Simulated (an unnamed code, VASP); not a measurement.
# TiC in two plane-wave programs, part 2 of 3

Wanted: the spread between two codes on one cell, functional and k mesh. The cell is generated by rule, not measured, and may not be a known phase. The cell is taken from a series of runs on this material, whose earlier steps may have relaxed or scaled it; both programs get it as it stands.

VASP 6.6.1 and the unnamed code.

So far: The starting structure; the unnamed code: zone-centre phonons, PBEsol.

## Step 3: VASP: zone-centre phonons, PBEsol

Level of this step: PBEsol; plane waves and PAW (Ti_sv, C); invented cell (VASP).

The same cell, functional, mesh and smearing now go to VASP, with its own data sets and cutoff.

Lines of VASP's logs that name or quote its potential files are left out.

Input file INCAR:

```
SYSTEM = TiC
PREC = Accurate
ENCUT = 600
EDIFF = 1E-08
NELM = 120
ISMEAR = 1
SIGMA = 0.15
LREAL = .FALSE.
ALGO = Normal
GGA = PS
NBANDS = 22
LASPH = .TRUE.
LORBIT = 11
LWAVE = .FALSE.
LCHARG = .FALSE.
ISIF = 2
IBRION = 8
GGA_COMPAT = .FALSE.
KPAR = 2
```

Input file POSCAR:

```
TiC
1.0
    3.1280499650      0.0000000000      0.0000000000
   -1.5640249825      2.7089707340      0.0000000000
    0.0000000000      0.0000000000      4.6652746930
Ti C
2 2
Direct
    0.3333333333      0.6666666667      0.7500000000
    0.6666666667      0.3333333333      0.2500000000
    0.0000000000      0.0000000000      0.0000000000
    0.0000000000      0.0000000000      0.5000000000
```

Input file KPOINTS:

```
Automatic mesh
0
Gamma
15 15 8
0 0 0
```

Potentials, in the order of the species: Ti_sv and C (PBE family, release 64).

Launch:

```bash
> mpirun -np 2 vasp_std
```

Output:

```text
[banner, memory and clock lines left out]
running    2 mpi-ranks, on    1 nodes
 distrk:  each k-point on    1 cores,    2 groups
 distr:  one band on    1 cores,    1 groups

 POSCAR found type information on POSCAR TiC
 POSCAR found :  2 types and       4 ions
|                                                                             |
|               ----> ADVICE to this user running VASP <----                  |
|                                                                             |
|     You enforced a specific xc type in the INCAR file but a different       |
|     [... a line on the potential file left out ...]
|     I HOPE YOU KNOW WHAT YOU ARE DOING!                                     |
|                                                                             |

 LDA part: xc-table for (Slater+PW92), standard interpolation
 POSCAR, INCAR and KPOINTS ok, starting setup
 FFT: planning ... GRIDC
 FFT: planning ... GRID_SOFT
 FFT: planning ... GRID
 WAVECAR not read
 entering main loop
       N       E                     dE             d eps       ncg     rms          rms(c)
DAV:   1     0.370003256169E+03    0.37000E+03   -0.18012E+04  5940   0.200E+03
DAV:   2     0.228336036742E+01   -0.36772E+03   -0.35312E+03  6036   0.530E+02
DAV:   3    -0.456743837964E+02   -0.47958E+02   -0.46562E+02 10564   0.158E+02
DAV:   4    -0.483003743740E+02   -0.26260E+01   -0.26147E+01  7706   0.375E+01
DAV:   5    -0.484544102736E+02   -0.15404E+00   -0.15401E+00  8738   0.746E+00    0.266E+01
DAV:   6    -0.398406167441E+02    0.86138E+01   -0.73286E+01  7950   0.739E+01    0.841E+00
DAV:   7    -0.391081387548E+02    0.73248E+00   -0.90845E+00  7882   0.252E+01    0.636E+00
DAV:   8    -0.391100038685E+02   -0.18651E-02   -0.10471E+00  6978   0.817E+00    0.201E+00
DAV:   9    -0.390834281709E+02    0.26576E-01   -0.11963E-01  7916   0.274E+00    0.604E-01
DAV:  10    -0.390897871369E+02   -0.63590E-02   -0.58249E-02  7078   0.184E+00    0.544E-01
DAV:  11    -0.390848829374E+02    0.49042E-02   -0.22494E-02  7262   0.950E-01    0.679E-02
DAV:  12    -0.390850289689E+02   -0.14603E-03   -0.10865E-03  8596   0.226E-01    0.829E-02
DAV:  13    -0.390849546849E+02    0.74284E-04   -0.23463E-04  8182   0.760E-02    0.111E-02
DAV:  14    -0.390849549504E+02   -0.26555E-06   -0.65311E-06  7228   0.206E-02    0.525E-03
DAV:  15    -0.390849546583E+02    0.29213E-06   -0.12386E-06  8488   0.634E-03    0.145E-03
DAV:  16    -0.390849546388E+02    0.19540E-07   -0.55195E-08  6488   0.202E-03    0.281E-04
DAV:  17    -0.390849546447E+02   -0.59235E-08   -0.64201E-09  4590   0.871E-04
   1 F= -.39084955E+02 E0= -.39084813E+02  d E =-.424805E-03
 Linear response reoptimize wavefunctions to high precision
DAV:   1    -0.390849546478E+02   -0.31228E-08   -0.35313E-09  5226   0.449E-04
DAV:   2    -0.390849546479E+02   -0.10459E-09   -0.69488E-10  4116   0.254E-04
DAV:   3    -0.390849546479E+02    0.13642E-11   -0.25178E-10  4104   0.129E-04
 Linear response DOF=           4
 Linear response progress:
  Degree of freedom:   1/  4
       N       E                     dE             d eps       ncg     rms          rms(c)
RMM:   1    -0.705298486117E+00   -0.70530E+00    0.55074E+00 25064   0.123E+02
RMM:   2    -0.675574859441E+00    0.29724E-01   -0.31436E-01 45033   0.449E+00    0.236E-01
RMM:   3    -0.671543979547E+00    0.40309E-02   -0.25218E-02 55010   0.117E+00    0.121E-01
RMM:   4    -0.671647513097E+00   -0.10353E-03   -0.14747E-02 60205   0.560E-01    0.270E-02
RMM:   5    -0.672468034034E+00   -0.82052E-03   -0.22214E-03 61951   0.224E-01    0.131E-02
RMM:   6    -0.672854726685E+00   -0.38669E-03   -0.82641E-04 64149   0.110E-01    0.870E-03
RMM:   7    -0.673205101486E+00   -0.35037E-03   -0.26021E-04 58137   0.624E-02    0.344E-03
RMM:   8    -0.673355970740E+00   -0.15087E-03   -0.97690E-05 61091   0.360E-02    0.193E-03
RMM:   9    -0.673285711758E+00    0.70259E-04   -0.45683E-05 63390   0.208E-02    0.837E-04
RMM:  10    -0.673303808621E+00   -0.18097E-04   -0.29686E-05 64171   0.125E-02    0.546E-04
RMM:  11    -0.673324062563E+00   -0.20254E-04   -0.19495E-05 62464   0.779E-03    0.276E-04
RMM:  12    -0.673310892639E+00    0.13170E-04   -0.12945E-05 62579   0.514E-03    0.315E-04
RMM:  13    -0.673310858004E+00    0.34635E-07   -0.90976E-06 63630   0.345E-03    0.347E-04
RMM:  14    -0.673313341259E+00   -0.24833E-05   -0.83267E-06 63217   0.244E-03    0.297E-04
 first order change of Fermi-energy  -0.36226E-04
 force on displaced ion       1 direction 1 : -18.356   0.003   0.000
 Linear response progress:
  Degree of freedom:   2/  4
       N       E                     dE             d eps       ncg     rms          rms(c)
RMM:   1    -0.793640536442E+00   -0.79364E+00    0.51918E+00  8574   0.122E+02
RMM:   2    -0.759923202936E+00    0.33717E-01   -0.31714E-01 15230   0.442E+00    0.248E-01
RMM:   3    -0.756284353928E+00    0.36388E-02   -0.30619E-02 18334   0.125E+00    0.107E-01
RMM:   4    -0.756919530222E+00   -0.63518E-03   -0.17739E-02 20319   0.578E-01    0.360E-02
RMM:   5    -0.757586847624E+00   -0.66732E-03   -0.46044E-03 20425   0.237E-01    0.154E-02
RMM:   6    -0.757670201515E+00   -0.83354E-04   -0.18736E-03 20554   0.130E-01    0.190E-02
RMM:   7    -0.758013322100E+00   -0.34312E-03   -0.10998E-03 19289   0.744E-02    0.467E-03
RMM:   8    -0.758176896482E+00   -0.16357E-03   -0.64840E-04 20013   0.394E-02    0.212E-03
RMM:   9    -0.758160576798E+00    0.16320E-04   -0.55710E-05 21133   0.215E-02    0.977E-04
RMM:  10    -0.758147317921E+00    0.13259E-04   -0.21004E-05 21621   0.119E-02    0.451E-04
RMM:  11    -0.758157441156E+00   -0.10123E-04   -0.32417E-05 21582   0.690E-03    0.296E-04
RMM:  12    -0.758163422261E+00   -0.59811E-05    0.10693E-05 21044   0.446E-03    0.213E-04
RMM:  13    -0.758155689479E+00    0.77328E-05    0.22653E-05 21114   0.293E-03    0.103E-04
RMM:  14    -0.758156504231E+00   -0.81475E-06    0.16076E-05 21691   0.202E-03    0.118E-04
[...]
RMM:  24    -0.758161864062E+00   -0.11395E-06    0.17654E-06 21274   0.391E-04    0.463E-06
RMM:  25    -0.758161931699E+00   -0.67637E-07    0.13492E-06 21795   0.359E-04    0.627E-06
RMM:  26    -0.758162028045E+00   -0.96346E-07    0.61618E-07 20222   0.334E-04    0.927E-06
RMM:  27    -0.758162111898E+00   -0.83852E-07    0.11928E-07 20221   0.313E-04    0.111E-05
RMM:  28    -0.758162163290E+00   -0.51392E-07    0.37565E-08 19609   0.295E-04    0.151E-05
RMM:  29    -0.758162165932E+00   -0.26427E-08   -0.20987E-07 20109   0.279E-04    0.169E-05
RMM:  30    -0.758162187296E+00   -0.21364E-07   -0.31187E-07 22133   0.268E-04    0.153E-05
RMM:  31    -0.758162228448E+00   -0.41152E-07   -0.42369E-07 20991   0.250E-04    0.170E-05
 first order change of Fermi-energy   0.27865E-04
 force on displaced ion       1 direction 3 :   0.000  -0.000 -21.259
 Linear response progress:
  Degree of freedom:   3/  4
       N       E                     dE             d eps       ncg     rms          rms(c)
RMM:   1    -0.126728377846E+00   -0.12673E+00   -0.21757E-02 46169   0.212E+00
RMM:   2    -0.117660049782E+00    0.90683E-02   -0.89141E-03 41826   0.593E-01    0.151E-01
RMM:   3    -0.118502983503E+00   -0.84293E-03   -0.34970E-03 49835   0.253E-01    0.813E-02
RMM:   4    -0.119453144670E+00   -0.95016E-03   -0.87535E-04 46995   0.147E-01    0.168E-02
RMM:   5    -0.119462461657E+00   -0.93170E-05   -0.33710E-04 54654   0.645E-02    0.857E-03
RMM:   6    -0.119521159573E+00   -0.58698E-04   -0.54376E-05 54692   0.280E-02    0.295E-03
RMM:   7    -0.119509374700E+00    0.11785E-04   -0.12384E-05 54200   0.132E-02    0.191E-03
RMM:   8    -0.119524303576E+00   -0.14929E-04   -0.42226E-06 52906   0.740E-03    0.671E-04
RMM:   9    -0.119528881727E+00   -0.45782E-05   -0.99119E-07 55061   0.409E-03    0.252E-04
RMM:  10    -0.119528581856E+00    0.29987E-06   -0.20885E-06 55005   0.221E-03    0.578E-05
RMM:  11    -0.119528776199E+00   -0.19434E-06    0.18793E-07 55767   0.122E-03    0.864E-05
RMM:  12    -0.119528785844E+00   -0.96450E-08   -0.69108E-07 56795   0.710E-04    0.933E-05
RMM:  13    -0.119528513243E+00    0.27260E-06    0.61410E-08 54836   0.431E-04    0.172E-04
RMM:  14    -0.119529223035E+00   -0.70979E-06   -0.20450E-07 48503   0.347E-04    0.434E-05
RMM:  15    -0.119529309532E+00   -0.86497E-07   -0.21881E-08 54578   0.213E-04    0.515E-05
RMM:  16    -0.119529371719E+00   -0.62187E-07   -0.92964E-08 55343   0.141E-04    0.609E-05
RMM:  17    -0.119529349024E+00    0.22695E-07   -0.16775E-08 54875   0.951E-05    0.692E-05
RMM:  18    -0.119529369376E+00   -0.20352E-07   -0.52274E-08 53256   0.760E-05    0.752E-05
RMM:  19    -0.119529355499E+00    0.13877E-07   -0.46154E-09 54253   0.630E-05    0.724E-05
 first order change of Fermi-energy   0.23265E-04
 force on displaced ion       3 direction 1 : -16.804   0.000   0.000
 Linear response progress:
  Degree of freedom:   4/  4
       N       E                     dE             d eps       ncg     rms          rms(c)
RMM:   1    -0.128383551229E+00   -0.12838E+00   -0.11073E-02 19518   0.198E+00
RMM:   2    -0.120345734693E+00    0.80378E-02   -0.78361E-03 15632   0.678E-01    0.298E-01
RMM:   3    -0.121323810748E+00   -0.97808E-03   -0.81230E-03 16717   0.615E-01    0.307E-01
RMM:   4    -0.120360986996E+00    0.96282E-03   -0.25394E-03 14972   0.370E-01    0.118E-01
RMM:   5    -0.121062165681E+00   -0.70118E-03   -0.14759E-03 17931   0.185E-01    0.425E-02
RMM:   6    -0.121064807399E+00   -0.26417E-05   -0.29028E-04 18525   0.759E-02    0.343E-02
RMM:   7    -0.121068663520E+00   -0.38561E-05   -0.48270E-05 19124   0.361E-02    0.234E-02
RMM:   8    -0.121035164018E+00    0.33500E-04    0.40121E-06 16513   0.387E-02    0.384E-03
RMM:   9    -0.121039398173E+00   -0.42342E-05   -0.18709E-06 20574   0.146E-02    0.185E-03
RMM:  10    -0.121034877531E+00    0.45206E-05    0.24664E-06 19772   0.645E-03    0.786E-04
RMM:  11    -0.121034073519E+00    0.80401E-06    0.29683E-06 19972   0.348E-03    0.515E-04
RMM:  12    -0.121033904791E+00    0.16873E-06    0.20776E-06 20313   0.229E-03    0.305E-04
RMM:  13    -0.121034373265E+00   -0.46847E-06    0.15267E-06 20229   0.142E-03    0.540E-05
RMM:  14    -0.121034728529E+00   -0.35526E-06    0.98725E-07 20997   0.745E-04    0.104E-04
RMM:  15    -0.121034723828E+00    0.47011E-08    0.31057E-07 20684   0.460E-04    0.683E-05
RMM:  16    -0.121034824678E+00   -0.10085E-06    0.21383E-07 18796   0.309E-04    0.212E-05
RMM:  17    -0.121034821235E+00    0.34427E-08    0.16033E-07 20335   0.193E-04    0.132E-05
RMM:  18    -0.121034828179E+00   -0.69440E-08    0.80088E-08 20910   0.132E-04    0.679E-06
 first order change of Fermi-energy  -0.77104E-05
 force on displaced ion       3 direction 3 :   0.000   0.000  -9.755
 Linear response finished
```

(Continued in part 3 of 3.)

[Lines on the potential files, build, host, timing and source positions are cut from VASP's logs without a mark.]

[Logs are printed without paths, hosts, clocks, repeated set-up lines and the standing remarks that a program may print on its own settings, such as how far it seeks lower states.]

[Hosts, paths, dates, database ids (printed as entryN), source tags and the programs' standing remarks are cut or masked in the printed files.]
